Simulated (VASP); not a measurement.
A run of VASP 6.6.1 is set up as follows.

File INCAR:

```
SYSTEM = B9CN9O2
  ALGO = Fast
  EDIFF = 1E-6
  ENCUT = 520
  GGA = PS
  ISIF = 2
  ISMEAR = 0
  LASPH = .TRUE.
  LCHARG = .FALSE.
  LREAL = Auto
  LWAVE = .FALSE.
  NBANDS = 60
  NELM = 100
  PREC = Accurate
  SIGMA = 0.05
```

File KPOINTS:

```
k-points
0
G
  2 2 1
  0 0 0
```

Contents of POSCAR:

```
B9CN9O2
1.0
    7.5300000000      0.0000000000      0.0000000000
   -3.7650000000      6.5211710000      0.0000000000
    0.0000000000      0.0000000000     11.0000000000
B N C O
9 9 1 2
Direct
    0.0017200207     -0.0076529200      0.0760302727
    0.0016314104      0.3254992087      0.0757360909
    0.0016194924      0.6587454922      0.0759701818
    0.3349534148     -0.0077372607      0.0759638182
    0.3349212393      0.3254950683      0.0757688182
    0.3348427034      0.6587212634      0.0760656364
    0.6683589350     -0.0076855829      0.0760680909
    0.6682588143      0.3255008955      0.0758470000
    0.6681917503      0.6586852269      0.0760788182
    0.2238400892      0.1033016923      0.0756254545
    0.2238232375      0.4366180553      0.0756560000
    0.2238263666      0.7699462259      0.0761012727
    0.5571638699      0.1032849775      0.0758960000
    0.5571626056      0.4366110013      0.0756269091
    0.5571747491      0.7699508263      0.0765248182
    0.8905086081      0.1032966318      0.0756862727
    0.8905023464      0.4366174419      0.0757457273
    0.8904983865      0.7699468393      0.0765257273
    0.7673640051      0.7475795375      0.3902497273
    0.9069098837      0.9145998472      0.3908382727
    0.6279152033      0.5804997293      0.3901770909
```

Potentials or basis: VASP PAW PBE potentials, release 64 (B, N, C, O).

Command:

```bash
$ cat potpaw_PBE.64/B/POTCAR potpaw_PBE.64/N/POTCAR potpaw_PBE.64/C/POTCAR potpaw_PBE.64/O/POTCAR > POTCAR
$ mpirun -np 1 vasp_std > vasp.out
```

(1) Predict the band gap on the k mesh.

(2) Predict the largest force.

Answers

(1) 4.38 eV, direct.

(2) 0.688 eV/Å.

Caveat: the k mesh is coarse (spacing up to 0.48 Å⁻¹), so the values aren't converged; the standard files for N, O and F lose accuracy on very short bonds; the PAW data sets were made with another functional, which shifts forces and pressure a little.

Timing: the PBEsol single point behind this (21 atoms in its input) took 2.8 min of wall time on one MPI rank of Intel Xeon Platinum 8488C (Sapphire Rapids). The host was shared with other jobs.
